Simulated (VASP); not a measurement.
# From one sheet to two: 1T-PtSe2 monolayer, part 2 of 2

What are the lattice, gap and band positions of 1T-PtSe2 monolayer, and what does a second sheet change?

VASP 6.6.1, plane waves and PAW; the level of theory is named at each step.

So far. Step 12 (A rigid stacking): Energy at zero smearing: -17.34170 eV. Step 13 (Relaxing the bilayer): The run ended after 29 ionic steps, 0.014 eV below its first step, once the forces on the free atoms met EDIFFG = -0.004.

## (14) Levels and bands of the bilayer

The same static run as for one sheet shows what the neighbour does to the levels.

File INCAR:

```
SYSTEM = PtSe2
PREC = Normal
ENCUT = 350
EDIFF = 1E-06
NELM = 120
ISMEAR = 0
SIGMA = 0.03
LREAL = .FALSE.
ALGO = Fast
GGA = MK
AGGAC = 0
LUSE_VDW = .TRUE.
PARAM1 = 0.1234
PARAM2 = 1
LASPH = .TRUE.
NBANDS = 28
LORBIT = 11
LWAVE = .FALSE.
LCHARG = .FALSE.
KPAR = 4
IDIPOL = 3
LDIPOL = .TRUE.
DIPOL = 0.5 0.5 0.5
LVHAR = .TRUE.
LVACPOTAV = .TRUE.
NEDOS = 1500
```

File POSCAR:

```
PtSe2
1.0
    3.7077323683      0.0000000000      0.0000000000
   -1.8538661842      3.2109904214      0.0000000000
    0.0000000000      0.0000000000     25.4307323432
Pt Se
2 4
Direct
    0.0000000000      0.0000000000      0.3920292232
    0.3333333300      0.6666666700      0.6078652040
    0.3333333300      0.6666666700      0.3394606191
    0.6666666700      0.3333333300      0.4445009771
    0.0000000000      0.0000000000      0.5556410001
    0.6666666700      0.3333333300      0.6605029765
```

File KPOINTS:

```
Automatic mesh
0
Gamma
9 9 1
0 0 0
```

File KPOINTS_OPT:

```
Line mode
14
Line-mode
Reciprocal
  0.00000000   0.00000000   0.00000000 GAMMA
  0.50000000   0.00000000   0.00000000 M

  0.50000000   0.00000000   0.00000000 M
  0.33333333   0.33333333   0.00000000 K

  0.33333333   0.33333333   0.00000000 K
  0.00000000   0.00000000   0.00000000 GAMMA
```

PAW data sets: Pt and Se (PBE family, release 64).

Started as:

```sh
mpirun -np 4 vasp_std
```

It took 80 s on 4 MPI ranks of Intel Xeon 6975P-C (Granite Rapids), shared host; peak memory 1.7 GiB; 5.3 min of CPU time.

Numbers from this step:

```
electronic cycles                                 : 20
Fermi energy                                      : -0.6214 eV
least gap on mesh and path                        : 0.5572 eV
least direct gap on mesh and path                 : 1.070 eV
dipole moment                                     : 0, 0, 0.005551 e·Å
vacuum levels                                     : 4.547, 4.463 eV
ionisation potentials of the upper and lower face : 5.286, 5.202 eV
electron affinities of the upper and lower face   : 4.729, 4.645 eV
```

Electronic bands along the path, in eV, zero at the valence-band top; v1 is the highest filled band, c1 the lowest empty one:

| point | v4 | v3 | v2 | v1 | c1 | c2 | c3 | c4 |
| --- | --- | --- | --- | --- | --- | --- | --- | --- |
| Γ | -0.70 | -0.53 | -0.53 | -0.38 | 2.18 | 2.18 | 2.40 | 2.40 |
| 0.54 of the way | -1.15 | -1.12 | -0.94 | -0.71 | 0.56 | 1.39 | 1.71 | 2.05 |
| M | -2.49 | -2.26 | -2.25 | -1.89 | 1.62 | 1.80 | 1.84 | 2.24 |
| 0.46 of the way | -1.96 | -1.86 | -1.63 | -1.51 | 1.13 | 1.29 | 1.64 | 1.82 |
| K | -1.77 | -1.60 | -1.49 | -1.44 | 0.79 | 1.04 | 1.14 | 1.57 |
| 0.46 of the way | -1.59 | -1.30 | -0.83 | -0.59 | 0.83 | 0.99 | 1.29 | 1.78 |
| Γ | -0.70 | -0.53 | -0.53 | -0.38 | 2.18 | 2.18 | 2.40 | 2.40 |

Of the projections kept (Pt, Se), the largest for each band there; the rest of the weight can lie on other orbitals:

| point | v4 | v3 | v2 | v1 | c1 | c2 | c3 | c4 |
| --- | --- | --- | --- | --- | --- | --- | --- | --- |
| Γ | Se 0.91 | Se 0.90 | Se 0.90 | Se 0.92 | Se 0.61 | Se 0.61 | Se 0.61 | Se 0.61 |
| M | Se 0.80 | Se 0.80 | Se 0.83 | Se 0.84 | Pt 0.53 | Se 0.57 | Se 0.51 | Se 0.60 |
| K | Pt 0.76 | Pt 0.71 | Pt 0.69 | Pt 0.68 | Pt 0.55 | Pt 0.50 | Pt 0.50 | Se 0.56 |
| Γ | Se 0.91 | Se 0.90 | Se 0.90 | Se 0.92 | Se 0.61 | Se 0.61 | Se 0.61 | Se 0.61 |

Zero at the Fermi level. Planar average of the electrostatic potential against height:

height (Å), planar average of the electrostatic potential (eV) and a bar from the least value:
```
        0        5.1 ##############################
        1        5.1 ##############################
        2        5.1 ##############################
        3        5.1 ##############################
        4        5.1 ##############################
        5        5.1 ##############################
        6        5.1 ##############################
        7        4.7 #############################
        8       -2.1 #################
        9       -8.5 ######
       10      -11.7 
       11       -8.4 ######
       12       -1.1 ###################
       13        3.2 ##########################
       14       -7.4 ########
       15       -9.5 ####
       16       -8.9 #####
       17       -7.0 ########
       18        3.8 ############################
       19        5.1 ##############################
       20        5.2 ##############################
       21        5.2 ##############################
       22        5.2 ##############################
       23        5.2 ##############################
       24        5.2 ##############################
       25        5.2 ##############################
```

Density of states in the PAW spheres, an atom over height of the layer and energy from the Fermi level.

Values in states/eV, 22 rows by 6 columns, each cell a mean:
```
0.08 0.16 0.06 0.03 0.11 0.05
0.04 0.02 0.06 0.07 0.03 0.04
0.07 0.06 0.08 0.10 0.07 0.08
0.44 0.41 0.41 0.57 0.59 0.63
0.58 0.74 0.51 0.51 0.89 0.54
0.61 1.28 0.62 0.52 1.01 0.52
0.57 1.24 0.54 0.57 1.35 0.60
0.34 0.87 0.34 0.25 0.71 0.26
0.24 1.80 0.22 0.28 2.68 0.29
0.28 3.32 0.30 0.22 2.44 0.22
0.07 0.81 0.07 0.09 1.02 0.09
0.22 1.86 0.24 0.24 1.84 0.25
0.46 2.04 0.42 0.43 2.13 0.52
0.38 1.36 0.27 0.28 1.19 0.32
0.41 1.53 0.47 0.46 1.52 0.41
0.67 2.95 0.64 0.69 3.07 0.69
0.32 1.40 0.39 0.36 1.23 0.28
0.27 0.89 0.37 0.35 0.83 0.26
0.13 0.38 0.15 0.12 0.30 0.10
0.01 0.02 0.01 0.00 0.01 0.00
0.00 0.00 0.00 0.00 0.00 0.00
0.00 0.00 0.00 0.00 0.00 0.00
```
Columns: height of the layer (Å) from 8.6 to 16.8 (not evenly spaced); rows upwards: energy from the Fermi level (eV) from -7.9 to 0.5.

The map of layer states is cut here 0.5 eV above the Fermi level, so it leaves out the states above that.

The vacuum level lies 5.29 eV above the highest filled level at the upper face; the two faces differ by 0.08 eV, the step that the slab's dipole of 0.006 e·Å makes.

The program found no field-free point at its default tolerance, but its printed level agrees with the flat part of the planar average.

## (15) Putting the energies together

This step: monolayer and bilayer, optB86b-vdW; plane waves and PAW (VASP 6.6.1).

No new run; the numbers come from the runs before.

This step gave:

- polarisability per area of the slab or monolayer: 0.3968 Å
- gap with spin orbit: 1.106 eV
- binding energy: -24.58 meV/Å²
- interlayer gap: 2.826 Å
- bilayer gap: 0.5572 eV
- bilayer level below vacuum: 5.286 eV
- lattice a: 3.708 Å
- lattice b: 3.708 Å
- thickness: 2.665 Å
- monolayer gap: 1.292 eV
- ionisation potential at the upper face: 5.814 eV

VASP counts both for electrons: a positive EFIELD is a field along -c, and a positive dipole, in electrons times A, points along -c. Field, by row:

| EFIELD (eV/Å) | dipole along z of the monolayer (e Å) | energy change of the monolayer (eV) |
| --- | --- | --- |
| -0.1 | -0.03281 | -0.001716 |
| 0 | 0 | 0 |
| 0.1 | 0.03281 | -0.001717 |

Rigid sheets, 3.1 Å apart. Stackings, by row:

| stacking | energy above the lowest (meV/Å²) |
| --- | --- |
| turned by 180 degrees, shift 0.33 0.67 | 0 |
| same orientation, shift 0.00 0.00 | 0.3873 |
| same orientation, shift 0.67 0.33 | 1.798 |
| same orientation, shift 0.33 0.67 | 17.78 |
| turned by 180 degrees, shift 0.00 0.00 | 20.75 |

The polarisability is the slope of the dipole against the field, as a volume for each unit of area.

## (16) What came out

```yaml
lattice_a: 3.71 Å
monolayer_gap: 1.29 eV
gap_with_spin_orbit: 1.11 eV
binding_energy: -24.6 meV/Å²
interlayer_gap: 2.83 Å
bilayer_gap: 0.557 eV
polarisability_per_area_of_the_slab_or_monolayer: 0.397 Å
```

What this shows: The monolayer relaxes to a = 3.708 Å and has a gap of 1.29 eV (1.11 eV with spin-orbit coupling). The ionisation potential is 5.81 eV at both faces. Of 5 rigid stackings the lowest has the upper sheet turned by 180 degrees and shifted by (0.33, 0.67) in cell vectors, and the highest lies 20.7 meV/Å² above it. Relaxed, the sheets lie 2.83 Å apart and bind by 24.6 meV/Å². The next stacking lies close, and only the lowest was relaxed, so the order could change. The second sheet narrows the gap, to 0.56 eV. All runs are without spin polarisation. The bilayer keeps the monolayer's lattice, and only high-symmetry stackings were tried. Semilocal gaps are too small. Levels against the vacuum, binding and the bilayer's gap are without spin-orbit coupling.

[Lines on the potential files, build, host, timing and source positions are cut from VASP's logs without a mark.]

[Logs are printed without paths, hosts, clocks, repeated set-up lines and the standing remarks that a program may print on its own settings, such as how far it seeks lower states.]

[Hosts, paths, dates, database ids (printed as entryN), source tags and the programs' standing remarks are cut or masked in the printed files.]

[Runs that stopped without an error message from VASP are left out.]

[In band tables of VASP the shares of atoms and orbitals are scaled to a sum of 1 inside the atoms' spheres.]
